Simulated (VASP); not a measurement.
Calculation: PBE GGA, VASP's PBE PAW potentials (set 64) (plane waves; VASP).

A VASP calculation is set up with these files.

### POSCAR
```
Mg2Ge
1.0
  0.0000000000   3.2689478118   3.2689478118
  3.2689478118   0.0000000000   3.2689478118
  3.2689478118   3.2689478118   0.0000000000
Mg Ge
2 1
direct
  0.2500000000   0.2500000000   0.2500000000
  0.7500000000   0.7500000000   0.7500000000
  1.0000000000   0.0000000000   0.0000000000
```

**KPOINTS**
```
Automatic mesh
0
Gamma
6 6 6
0 0 0
```

**INCAR**
```
! general
SYSTEM =Mg2Ge
PREC   =Accurate
ENCUT  =520
LREAL  =F   ! projection in real space or not
LASPH  =T

! electronic loop
EDIFF  =1E-7   ! SCF stop (eV)
NELM   =100   ! most electronic steps
ALGO   =Normal   ! blocked Davidson
LMAXMIX=4

! smearing
ISMEAR =0   ! Gaussian
SIGMA  =0.05   ! width (eV)

! functional
GGA    =PE   ! PBE

! ions
ISIF   =2   ! forces and stress, cell fixed

! output
LWAVE  =F
LCHARG =F
```

POTCAR, in this order: Mg Ge_d (PBE.64 set). Program: vasp_std.

The run wrote:

**OSZICAR**
```
       N       E                     dE             d eps       ncg     rms          rms(c)
DAV:   1     0.788052456667E+02    0.78805E+02   -0.90282E+03   431   0.219E+03
DAV:   2     0.176384036766E+01   -0.77041E+02   -0.74630E+02   431   0.441E+02
DAV:   3    -0.848288254418E+01   -0.10247E+02   -0.10200E+02   516   0.103E+02
DAV:   4    -0.878891712196E+01   -0.30603E+00   -0.30592E+00   471   0.189E+01
DAV:   5    -0.879661909624E+01   -0.77020E-02   -0.77018E-02   559   0.318E+00    0.316E+00
DAV:   6    -0.838150698191E+01    0.41511E+00   -0.61336E-01   501   0.434E+00    0.163E+00
DAV:   7    -0.830198690617E+01    0.79520E-01   -0.28775E-01   526   0.378E+00    0.548E-01
DAV:   8    -0.830303057946E+01   -0.10437E-02   -0.19881E-02   501   0.239E+00    0.124E-01
DAV:   9    -0.830290540586E+01    0.12517E-03   -0.14657E-03   516   0.750E-01    0.262E-02
DAV:  10    -0.830293557491E+01   -0.30169E-04   -0.75644E-05   451   0.776E-02    0.120E-02
DAV:  11    -0.830294404816E+01   -0.84732E-05   -0.15116E-05   476   0.360E-02    0.288E-03
DAV:  12    -0.830294430032E+01   -0.25216E-06   -0.18517E-06   526   0.144E-02    0.151E-03
DAV:  13    -0.830294392354E+01    0.37679E-06   -0.22622E-07   440   0.534E-03    0.478E-04
DAV:  14    -0.830294385373E+01    0.69811E-07   -0.26721E-08   303   0.156E-03
   1 F= -.83029439E+01 E0= -.83029362E+01  d E =-.153288E-04
```

File OUTCAR:
```
------------------------ aborting loop because EDIFF is reached ----------------------------------------
  FORCE on cell =-STRESS in cart. coord.  units (eV):
  Direction    XX          YY          ZZ          XY          YZ          ZX
  --------------------------------------------------------------------------------------
  Total       -1.1365351     -1.1365351     -1.1365351     -0.0000000      0.0000000      0.0000000
  in kB      -26.0639037    -26.0639037    -26.0639037     -0.0000000      0.0000000      0.0000000
  external PRESSURE =     -26.0639037 kB  Pullay stress =       0.0000000 kB
  volume of cell :       69.86
      direct lattice vectors                 reciprocal lattice vectors
     0.000000000  3.268947812  3.268947812    -0.152954415  0.152954415  0.152954415
     3.268947812  0.000000000  3.268947812     0.152954415 -0.152954415  0.152954415
     3.268947812  3.268947812  0.000000000     0.152954415  0.152954415 -0.152954415
  FREE ENERGIE OF THE ION-ELECTRON SYSTEM (eV)
  ---------------------------------------------------
  free  energy   TOTEN  =        -8.3029438537 eV

  energy  without entropy=       -8.3029285250  energy(sigma->0) =       -8.30293619
```
(Selected blocks of OUTCAR.)

The compound is Mg2Ge in the antifluorite structure. This cell is one point of a volume scan, at 1.06 of the reference volume.
